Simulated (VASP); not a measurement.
These are r2SCAN meta-GGA, VASP's PBE PAW potentials (set 64) (plane waves; VASP) values and carry that method's errors. Each cell was relaxed at this level, without spin-orbit coupling.

### Question
Which of these comes out without a gap?
(A) LiBr, Fm-3m (225)
(B) BeO, P6_3mc (186)
(C) Cu3Au, Pm-3m (221)
(D) CsBr, Pm-3m (221)

### Answer
C, Cu3Au, Pm-3m (221). The others have gaps of 5.18 eV (CsBr, Pm-3m (221)), 5.99 eV (LiBr, Fm-3m (225)), 8.54 eV (BeO, P6_3mc (186)).
